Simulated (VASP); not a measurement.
VASP runs on BaF₂ (fluorite) share one base input (PBE GGA, plane waves, VASP's PBE PAW potentials (set 64)) and change the settings named in each case.

### POSCAR
```
BaF2
3.1050970
  0.0000000000   0.9779861950   0.9921483934
  1.0000000000   0.0000000000   0.9921483934
  1.0000000000   0.9779861950   0.0000000000
Ba F
1 2
direct
  0.0000000000   0.0000000000   0.0000000000
  0.2500000000   0.2500000000   0.2500000000
  0.7458980000   0.7541020000   0.7541020000
```

### INCAR
```
GGA = PE   ! PBE
ALGO = Normal
LMAXMIX = 4
EDIFF = 1E-6   ! SCF stop (eV)
LREAL = .FALSE.   ! projection in real space or not
SIGMA = 0.05   ! width (eV)
NELM = 100   ! most electronic steps
PREC = Accurate
LWAVE = .FALSE.
ENCUT = 520   ! plane-wave cut-off (eV)
ISIF = 2   ! forces and stress, cell fixed
SYSTEM = BaF2
ISMEAR = 0
LCHARG = .FALSE.
LASPH = .TRUE.   ! aspherical one-centre terms
```

**KPOINTS**
```
Automatic mesh
0
Gamma
6 6 6
0 0 0
```

POTCAR, in this order: Ba_sv F (PBE.64 set). Program: vasp_std.

```
change                                                electronic steps
----------------------------------------------------  ----------------
base run                                                            13
AMIX = 0.2, BMIX = 3.0, IMIX = 4                                    19
AMIX = 0.05, BMIX = 1.0, IMIX = 1 (not converged)                  100
AMIX = 0.05, BMIX = 0.0001, IMIX = 1 (not converged)               100
AMIX = 0.2, BMIX = 1.0, IMIX = 4                                    15
AMIX = 0.1, BMIX = 0.0001, IMIX = 1                                 64
```
 Unless said otherwise, spin-orbit coupling is left out, though it shifts the bands of the heavy elements here.

Left out are runs that ran out of time, are held back, or changed the cell or the kind of run, fixed moments of cells without a moment, rows past the twelfth, gaps on odd meshes, pressures of charged cells and columns that move by less than the noise.

The compound is BaF2 in the fluorite structure. The cell was not relaxed at this level, it is distorted from the ideal structure.
